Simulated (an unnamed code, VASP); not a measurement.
# GaP in two plane-wave programs

Wanted: the spread between two codes on one cell, functional and k mesh. The cell is generated by rule, not measured, and may not be a known phase. The structure shown is the end of the unnamed-code relaxation below.

Method: plane waves, with VASP 6.6.1 beside it; r2SCAN, in the unnamed code.

### Step 1. The structure

The structure is tetragonal, space group I-4m2 (No. 119). The conventional cell has a = 3.896 Å, b = 3.896 Å, c = 5.398 Å, α = 90.00°, β = 90.00°, γ = 90.00°. Nearest to Ga lie 4 P at 2.37 Å. Nearest to P lie 4 Ga at 2.37 Å. Farther neighbours are not listed.

### Step 2. The unnamed code: relaxation, r2SCAN

The unnamed code runs on its default PAW (the set named soft_2) files.

This run makes the geometry at which the two programs are then compared.

Contents of input.yaml:

```yaml
crystal:
  lattice:
    - [3.896, 0.0, 0.0]
    - [0.0, 3.896, 0.0]
    - [0.0, 0.0, 5.5101567727]
  atoms:
    - { symbol: Ga, position: [0.0, 0.0, 0.0] }
    - { symbol: P, position: [0.5, 0.0, 0.25] }
    - { symbol: Ga, position: [0.5, 0.5, 0.5] }
    - { symbol: P, position: [0.0, 0.5, 0.75] }
kpoints:
  mp_grid: { grid: [6, 6, 4] }
scf:
  occupations: { method: fixed }
  max_iter: 120
hamiltonian:
  xc: r2scan
output: {}
relax:
  f_tol: 0.01
  max_steps: 40
  cell: { fix: [a, b, angles] }
```

Started as:

```sh
dft run input.yaml --threads 4 --pin off --max-ram 10240MiB --backend cpu --events-out ev --progress --plain --runs-dir out
```

Numbers of over 12 decimals in the logs are rounded to 6 here.

Log:

```text
Engine: dft, aarch64-unknown-linux-gnu
Pseudopotentials: kind: paw
Pseudopotential: Ga, paw, valence charge 13, recommended cutoff 500 eV (meta_gga), Ga.paw
Pseudopotential: P, paw, valence charge 5, recommended cutoff 500 eV (meta_gga), P.paw
Functional definition: r2SCAN
  parameter k0 = 0.174
  parameter k1 = 0.065
  parameter a1 = 4.9479
  exchange = r2scan_x(k0 = k0, k1 = k1, a1 = a1)
  correlation = r2scan_c
Crystal: 4 atoms, lattice volume = 83.638 Å³
Basis set: ecut = 500 eV, 2101 PW (Γ), exchange–correlation on 120×120×180 points (64 copies of the dense FFT grid, shifted against one another)
Bands: 22, of which v1, the nominal top of the filled ones, is band 18 counted from 1 (17 counted from 0)
Symmetry: 16 space group operations
Space group: I-4m2 (ITA 119), of the structure as read, at distance tolerance 4.4e-5 Å
k-points: 30 of 144 (time reversal used)
Non-local potential: Ga, projectors of the file, l = 0: 2, l = 1: 2, l = 2: 3, l = 3: 1
Non-local potential: P, projectors of the file, l = 0: 2, l = 1: 2, l = 2: 2
PAW form: soft (Blöchl's): semilocal exchange-correlation on the pseudo side does not see the compensation charge
PAW frozen core: Ga, regenerated for the run's functional (the file was generated under x = pbe(κ = 0.804, μ = 0.219515), c = pbe(β = 0.066725))
PAW frozen core: P, regenerated for the run's functional (the file was generated under x = pbe(κ = 0.804, μ = 0.219515), c = pbe(β = 0.066725))
PAW one-centre angular grid: Ga, 590 points (default); XC on 160 Gauss nodes
PAW one-centre angular grid: P, 302 points (default); XC on 160 Gauss nodes
Initial density: superposition of atomic densities (neutral atoms: chi_scale 0, normalization atom), corrected by the library's trained network
Initial wavefunctions: pseudopotential atomic-orbital guess
Functional: x = r2scan, c = r2scan; τ floored in thin density (d = 2e-4 eV/Å³)
SCF iter   1: F=—  HF=-9100.923331 eV  |F-HF|=—  |Δ(HF+E_count)|=         —  Δρ=8.64e-3  dr2=3.70e-2  dr2_τ=1.29e-2  ethr=1.77e-3  ⟨swp⟩=5.0  Hψ=2770  notcnv=0  defer=53
preconditioner: auto → Resta (q_TF=auto, 2.371 Å⁻¹)  ε∞=3.8  [insulator: Δε(μ)=1.862 eV  Ē_g=14.624 eV  n_scr=20 (ndim 8)  ℏωp=24.4 eV  f_vac=0.016  ε∞_Penn≈3.8]
SCF iter   2: F=—  HF=-9100.938654 eV  |F-HF|=—  |Δ(HF+E_count)|=   1.53e-2  Δρ=2.08e-3  dr2=2.50e-3  dr2_τ=1.71e-4  ethr=1.03e-4  ⟨swp⟩=2.6  Hψ=1534  notcnv=0  defer=58
SCF iter   3: F=—  HF=-9100.937575 eV  |F-HF|=—  |Δ(HF+E_count)|=   1.08e-3  Δρ=1.93e-3  dr2=1.44e-3  dr2_τ=1.97e-5  ethr=6.95e-6  ⟨swp⟩=2.2  Hψ=1268  notcnv=0  defer=60
SCF iter   4: F=—  HF=-9100.937730 eV  |F-HF|=—  |Δ(HF+E_count)|=   1.55e-4  Δρ=2.90e-4  dr2=5.42e-5  dr2_τ=1.50e-6  ethr=3.99e-6  ⟨swp⟩=2.0  Hψ=720  notcnv=0  defer=60
SCF iter   5: F=—  HF=-9100.937743 eV  |F-HF|=—  |Δ(HF+E_count)|=   1.28e-5  Δρ=5.95e-5  dr2=3.50e-6  dr2_τ=2.02e-7  ethr=1.50e-7  ⟨swp⟩=2.0  Hψ=870  notcnv=0  defer=51
SCF iter   6: F=-9100.937745 eV  HF=-9100.937745 eV  |F-HF|=1.78e-8  |Δ(HF+E_count)|=   2.31e-6  Δρ=7.67e-6  dr2=8.55e-8  dr2_τ=4.22e-9  ethr=2.78e-10  ⟨swp⟩=4.0  Hψ=3215  notcnv=0
SCF 1 converged in 6 iterations: F = -9100.937745 eV  dr2 = 8.55e-8
  greatest PAW one-centre occupation: 0.993 electrons in one spin orbital (limit 2), on the Ga atom at site 2 (counted from 0), in its partial waves of l = 2
relax step   1: F+E_penalty+E_count = -9100.93774524 eV  Δ(F+E_penalty+E_count) = +0.000e0 eV  max|allowed force component| = 3.556e-17 eV/Å  Δτ_max = 0.0000 Å  P = -2.616 GPa  Ω = 83.638 Å³  fix = [a, b, alpha, beta, gamma]  reactions: a -2.573, b -2.573 GPa  (6 SCF iters, dr2 threshold 1.00e-7 eV, accepted)
[...]
relax step   2: F+E_penalty+E_count = -9100.95238802 eV  Δ(F+E_penalty+E_count) = -1.464e-2 eV  max|allowed force component| = 1.249e-16 eV/Å  Δτ_max = 0.0000 Å  P = -1.154 GPa  Ω = 82.108 Å³  energy of the carried Pulay correction = +4.065e-4 eV  fix = [a, b, alpha, beta, gamma]  reactions: a -1.599, b -1.599 GPa  (7 SCF iters, dr2 threshold 4.00e-7 eV, accepted)
[...]
relax step   3: F+E_penalty+E_count = -9100.95256694 eV  Δ(F+E_penalty+E_count) = -1.789e-4 eV  max|allowed force component| = 1.110e-16 eV/Å  Δτ_max = 0.0000 Å  P = -0.987 GPa  Ω = 81.942 Å³  energy of the carried Pulay correction = +4.511e-4 eV  fix = [a, b, alpha, beta, gamma]  reactions: a -1.484, b -1.484 GPa  (5 SCF iters, dr2 threshold 1.75e-7 eV, accepted)
[...]
relax step   4: F+E_penalty+E_count = -9100.95214213 eV  Δ(F+E_penalty+E_count) = +4.248e-4 eV  max|allowed force component| = 1.084e-16 eV/Å  Δτ_max = 0.0000 Å  P = -0.991 GPa  Ω = 81.942 Å³  fix = [a, b, alpha, beta, gamma]  reactions: a -1.486, b -1.486 GPa  stress off target by 6.80e-4 GPa on what of the cell is left free  SCF on the basis re-selected at this cell (its energy is not comparable with the rows above)  (6 SCF iters)
basis re-selected at this cell: Δ(F+E_penalty+E_count) = +4.248e-4 eV, ΔP = -0.004 GPa vs the last step (what re-selecting the basis moved, of the pressure what is left beyond the Pulay correction that the steps carried, after the strain that the cell walked since its last selection, with what the two solves' SCF thresholds leave and, on support functions, any second-order correction that the steps lacked; it is no measure of the basis error at this ecutwfc). The dense FFT grid was sized anew with the basis: this SCF ran on 30×30×40 points, the steps before it on 30×30×45, so part of this shift can come from that change (see relax.cell in the input reference). [rest of the remark cut]
SCF converged after 6 iterations
Free energy (F): -9100.952142 eV
Harris-Foulkes:  -9100.952142 eV  (|F-HF|=3.64e-12)
Internal energy: -9100.952142 eV  (E = F + TS)
E sigma→0 (E₀):  -9100.952142 eV
Fermi energy:    6.826274 eV
--- Per-component energies (eV) ---
  E_band       = -139.677576
  E_kinetic    = 370.192127
  E_local      = -4421.264457  (includes V_loc(G=0)·N_el)
  E_nonlocal   = 920.931511
  E_hartree    = 2046.992061
  E_xc         = -241.561524
  E_vxc        = -249.083023  (∫ρ·V_xc dr)
  E_paw        = -5159.860435  (= ΣΔE_a)
  E_vpaw       = -866.445890  (= ΣTr[D̂ρ^β])
  E_aug_tail   = -0.000096  (compensation charges beyond the density's cutoff)
  E_vtau       = 12.008252  (kinetic-family band-sum trace: ∫τ·v_τ [+ j·A + Jᵃ·Aᵃ] dr)
  E_ewald      = -2614.893505
  E_core_change = -1.487824  (= ΣΔE_core)
  E_smearing   = -0.000000  (= −TS)
  E_closure    = 0.000000  (closes the sum)
  Σ components = -9100.952142   (vs F -9100.952142, Δ=0.00e0)
--- Forces (eV/Å), atoms counted from 1 ---
  atom   1  Ga     0.00000000    -0.00000000     0.00000000
  atom   2  P     -0.00000000     0.00000000     0.00000000
  atom   3  Ga     0.00000000    -0.00000000     0.00000000
  atom   4  P     -0.00000000     0.00000000     0.00000000
  max |Σ_I F_I| component: 8.33e-17 eV/Å
--- Stress (GPa, compression-positive) ---
       -1.485819       0.000000      -0.000000
        0.000000      -1.485819       0.000000
       -0.000000      -0.000000      -0.000680
  P = ⅓ Tr σ = -0.9908 GPa (-9.908 kbar)
--- Relaxed structure (3 steps of the walk, 3 accepted, 1 SCFs on fresh bases) ---
  F+E_penalty+E_count = -9100.95214213 eV   max|allowed force component| = 1.084e-16 eV/Å   (the final SCF, on the basis selected at the relaxed cell)
  cell:  # Å, volume = 81.9417 Å³
    - [3.896, 0.0, 0]
    - [0.0, 3.896, 0]
    - [0, 0, 5.398427]
  atoms:
    - { symbol: Ga, position: [0, 0, 0] }
    - { symbol: P, position: [0.5, 0, 0.25] }
    - { symbol: Ga, position: [0.5, 0.5, 0.5] }
    - { symbol: P, position: [0, 0.5, 0.750000] }
```

Run time: 20 s. Hardware: 4 threads of Arm Neoverse N1, shared host; peak memory 0.54 GiB.

The column dr2 measures how far the density is from self-consistency, as an energy; F and HF (Harris–Foulkes) agree once it is small.

### Step 3. VASP: single point, r2SCAN

The same cell, functional and mesh now go to VASP, with its own data sets.

Lines of VASP's logs that name or quote its potential files are left out.

Contents of INCAR:

```
SYSTEM = GaP
PREC = Accurate
ENCUT = 550
EDIFF = 1E-06
NELM = 120
ISMEAR = 0
SIGMA = 0.01
LREAL = .FALSE.
ALGO = Normal
METAGGA = R2SCAN
LASPH = .TRUE.
NBANDS = 24
LORBIT = 11
LWAVE = .FALSE.
LCHARG = .FALSE.
ISIF = 2
GGA_COMPAT = .FALSE.
EFERMI = MIDGAP
LMIXTAU = .TRUE.
KPAR = 2
```

Contents of POSCAR:

```
GaP
1.0
    3.8960000000      0.0000000000      0.0000000000
    0.0000000000      3.8960000000      0.0000000000
    0.0000000000      0.0000000000      5.3984271276
Ga P
2 2
Direct
    0.0000000000      0.0000000000      0.0000000000
    0.5000000000      0.5000000000      0.5000000000
    0.5000000000      0.0000000000      0.2500000000
    0.0000000000      0.5000000000      0.7500000000
```

Contents of KPOINTS:

```
Automatic mesh
0
Gamma
6 6 4
0 0 0
```

PAW data sets: Ga_d and P (PBE family, release 64).

Started as:

```sh
mpirun -np 2 vasp_std
```

Log:

```text
[banner, memory and clock lines left out]
running    2 mpi-ranks, on    1 nodes
 distrk:  each k-point on    1 cores,    2 groups
 distr:  one band on    1 cores,    1 groups

 POSCAR found type information on POSCAR GaP
 POSCAR found :  2 types and       4 ions
|                                                                             |
|               ----> ADVICE to this user running VASP <----                  |
|                                                                             |
|     You enforced a specific xc type in the INCAR file but a different       |
|     [... a line on the potential file left out ...]
|     I HOPE YOU KNOW WHAT YOU ARE DOING!                                     |
|                                                                             |

 LDA part: xc-table for (None), standard interpolation
 POSCAR, INCAR and KPOINTS ok, starting setup
 FFT: planning ... GRIDC
 FFT: planning ... GRID_SOFT
 FFT: planning ... GRID
 WAVECAR not read
 entering main loop
       N       E                     dE             d eps       ncg     rms          rms(c)
DAV:   1     0.212463551565E+03    0.21246E+03   -0.18674E+04  1488   0.233E+03
DAV:   2    -0.214319015513E+02   -0.23390E+03   -0.22732E+03  1584   0.483E+02
DAV:   3    -0.467470417327E+02   -0.25315E+02   -0.24991E+02  1760   0.124E+02
DAV:   4    -0.474555252403E+02   -0.70848E+00   -0.70800E+00  1736   0.226E+01
DAV:   5    -0.474738383989E+02   -0.18313E-01   -0.18310E-01  1888   0.320E+00    0.677E+00
DAV:   6    -0.440909424671E+02    0.33829E+01   -0.15516E+00  2048   0.200E+01    0.432E+00
DAV:   7    -0.420209958166E+02    0.20699E+01   -0.63363E-01  1528   0.728E+00    0.226E+00
DAV:   8    -0.431527883557E+02   -0.11318E+01   -0.99832E-01  1512   0.589E+00    0.752E-01
DAV:   9    -0.426671680620E+02    0.48562E+00   -0.12634E-01  1488   0.305E+00    0.599E-01
DAV:  10    -0.428797876640E+02   -0.21262E+00   -0.94862E-02  1464   0.224E+00    0.344E-01
DAV:  11    -0.428957931494E+02   -0.16005E-01   -0.11553E-01  1472   0.257E+00    0.770E-02
DAV:  12    -0.429096192718E+02   -0.13826E-01   -0.80942E-03  1664   0.760E-01    0.148E-01
DAV:  13    -0.428954636924E+02    0.14156E-01   -0.24771E-02  1488   0.119E+00    0.142E-01
DAV:  14    -0.429099192686E+02   -0.14456E-01   -0.76837E-03  1512   0.614E-01    0.600E-02
DAV:  15    -0.429120401755E+02   -0.21209E-02   -0.16862E-03  1504   0.377E-01    0.642E-02
DAV:  16    -0.429121891271E+02   -0.14895E-03   -0.70568E-05  1800   0.692E-02    0.536E-02
DAV:  17    -0.429123007425E+02   -0.11162E-03   -0.26893E-05  1608   0.411E-02    0.487E-02
DAV:  18    -0.429123404492E+02   -0.39707E-04   -0.31229E-05  1584   0.412E-02    0.286E-02
DAV:  19    -0.429123472587E+02   -0.68095E-05   -0.32372E-06  1368   0.150E-02    0.104E-02
DAV:  20    -0.429123444358E+02    0.28229E-05   -0.85814E-07  1080   0.880E-03    0.677E-03
DAV:  21    -0.429123476012E+02   -0.31654E-05   -0.21193E-06  1288   0.983E-03    0.861E-04
DAV:  22    -0.429123482965E+02   -0.69529E-06   -0.12294E-06   968   0.928E-03
   1 F= -.42912348E+02 E0= -.42912348E+02  d E =0.000000E+00
```

Parts of OUTCAR (step 3):

```text
ion  position               nearest neighbor table
   1  0.000  0.000  0.000-   3 2.37   4 2.37   4 2.37   3 2.37
   2  0.500  0.500  0.500-   3 2.37   4 2.37   3 2.37   4 2.37
   3  0.500  0.000  0.250-   1 2.37   2 2.37   2 2.37   1 2.37
   4  0.000  0.500  0.750-   1 2.37   2 2.37   1 2.37   2 2.37

  LATTYP: Found a simple tetragonal cell.
 ALAT       =     3.8960000000
 C/A-ratio  =     1.3856332463

 Subroutine GETGRP returns: Found  8 space group operations
 (whereof  8 operations were pure point group operations)

The static configuration has the point symmetry D_2d.

 Found     30 irreducible k-points:

   k-points           NKPTS =     30   k-points in BZ     NKDIM =     30   number of bands    NBANDS=     24

   dimension x,y,z NGX =    30 NGY =   30 NGZ =   42
   dimension x,y,z NGXF=    60 NGYF=   60 NGZF=   84

   ENCUT  =  550.0 eV  40.42 Ry    6.36 a.u.   7.45  7.45 10.32*2*pi/ulx,y,z

   NELECT =      36.0000    total number of electrons

 k-points in reciprocal lattice and weights: Automatic mesh
   0.00000000  0.00000000  0.00000000       0.007
   0.16666667  0.00000000  0.00000000       0.028
   0.33333333  0.00000000  0.00000000       0.028
   0.50000000  0.00000000  0.00000000       0.014
   0.16666667  0.16666667  0.00000000       0.028
   0.33333333  0.16666667  0.00000000       0.056
   0.50000000  0.16666667  0.00000000       0.028
   0.33333333  0.33333333  0.00000000       0.028
   0.50000000  0.33333333  0.00000000       0.028
[...]
0.50000000  0.33333333  0.50000000       0.028
   0.50000000  0.50000000  0.50000000       0.007

 average (electrostatic) potential at core
       1 -70.2964       2 -70.2964       3 -86.5704       4 -86.5704

 E-fermi :   5.2744

 k-point     1 :       0.0000    0.0000    0.0000
  band No.  band energies     occupation
    ...
     14       1.4889      2.00000
     15       1.4889      2.00000
     16       4.3008      2.00000
     17       4.3008      2.00000
     18       4.4173      2.00000
     19       6.1805      0.00000
     20       6.3165      0.00000
     21       6.5748      0.00000
     22       8.5035      0.00000
     23       8.5529      0.00000
    ...

 k-point     2 :       0.1667    0.0000    0.0000
  band No.  band energies     occupation
    ...
     14       0.7143      2.00000
     15       1.6885      2.00000
     16       2.6530      2.00000
     17       3.7323      2.00000
     18       4.1744      2.00000
     19       6.4533      0.00000
     20       7.4155      0.00000
     21       7.8902      0.00000
     22       8.7743      0.00000
     23       8.7830      0.00000
    ...

 k-point     3 :       0.3333    0.0000    0.0000
  band No.  band energies     occupation
    ...
     14       0.2691      2.00000
     15       0.5154      2.00000
     16       2.2440      2.00000
     17       2.2980      2.00000
     18       3.7373      2.00000
     19       7.0343      0.00000
     20       7.8587      0.00000
     21       9.4600      0.00000
     22       9.5544      0.00000
     23      10.5897      0.00000
    ...

  Total       -0.7865554     -0.7865554     -0.0155230      0.0000000      0.0000000      0.0000000
  in kB      -15.3792363    -15.3792363     -0.3035156      0.0000000      0.0000000      0.0000000
  external PRESSURE =     -10.3539961 kB  Pullay stress =       0.0000000 kB

  energy-cutoff  :      550.00
  volume of cell :       81.94
      direct lattice vectors                 reciprocal lattice vectors
     3.896000000  0.000000000  0.000000000     0.256673511  0.000000000  0.000000000
     0.000000000  3.896000000  0.000000000     0.000000000  0.256673511  0.000000000
     0.000000000  0.000000000  5.398427128     0.000000000  0.000000000  0.185239140

 POSITION                                       TOTAL-FORCE (eV/Angst)
 -----------------------------------------------------------------------------------
      0.00000      0.00000      0.00000         0.000000     -0.000000     -0.000000
      1.94800      1.94800      2.69921        -0.000000      0.000000     -0.000000
      1.94800      0.00000      1.34961         0.000000      0.000000     -0.000000
      0.00000      1.94800      4.04882         0.000000      0.000000      0.000000
 -----------------------------------------------------------------------------------
    total drift:                                0.000000      0.000000      0.000000

  FREE ENERGIE OF THE ION-ELECTRON SYSTEM (eV)
  ---------------------------------------------------
  free  energy   TOTEN  =       -42.9123482965 eV

  energy  without entropy=      -42.9123482965  energy(sigma->0) =      -42.91234830

 total charge
# of ion       s       p       d       tot
------------------------------------------
    1        0.830   0.834  10.015  11.679
    2        0.830   0.834  10.015  11.679
    3        1.009   1.534   0.000   2.543
    4        1.009   1.534   0.000   2.543
--------------------------------------------------
tot          3.677   4.735  20.031  28.443

[... 3 further parts left out ...]
```

The run ends at a pressure of -1.04 GPa.

### Step 4. Comparison

Known differences besides the potentials themselves: VASP keeps PBE cores, the unnamed code makes them for the functional; fixed occupations in the unnamed code, narrow Gaussian smearing in VASP; the cutoff is 500 eV in the unnamed code and 550 eV in VASP; the unnamed code's pressure holds a Pulay correction, VASP's none. Total energies have different zeros and are not compared.

Compared:

| quantity | unnamed code | VASP | difference |
| --- | --- | --- | --- |
| pressure (GPa) | -0.99 | -1.04 | +0.04 |
| gap on the k mesh (eV) | 1.706 | 1.714 | -0.008 |

A gap on the mesh is an upper bound, since the band edges may lie between its points.

### Step 5. Results

```json
{
 "difference in gap on the k mesh (single point, r2SCAN)": "-0.0079 eV"
}
```

In words: The difference in gap on the k mesh is -0.0079 eV (single point, r2SCAN), within the 0.08 eV picked in this series as the mark of a large difference. Such differences can come from data sets, numerical settings and the points named under the comparisons, not from the functional's error against experiment.

[Lines on the potential files, build, host, timing and source positions are cut from VASP's logs without a mark.]

[Logs are printed without paths, hosts, clocks, repeated set-up lines and the standing remarks that a program may print on its own settings, such as how far it seeks lower states.]

[Hosts, paths, dates, database ids (printed as entryN), source tags and the programs' standing remarks are cut or masked in the printed files.]

[VASP runs that did not converge can be left out without a line of their own.]
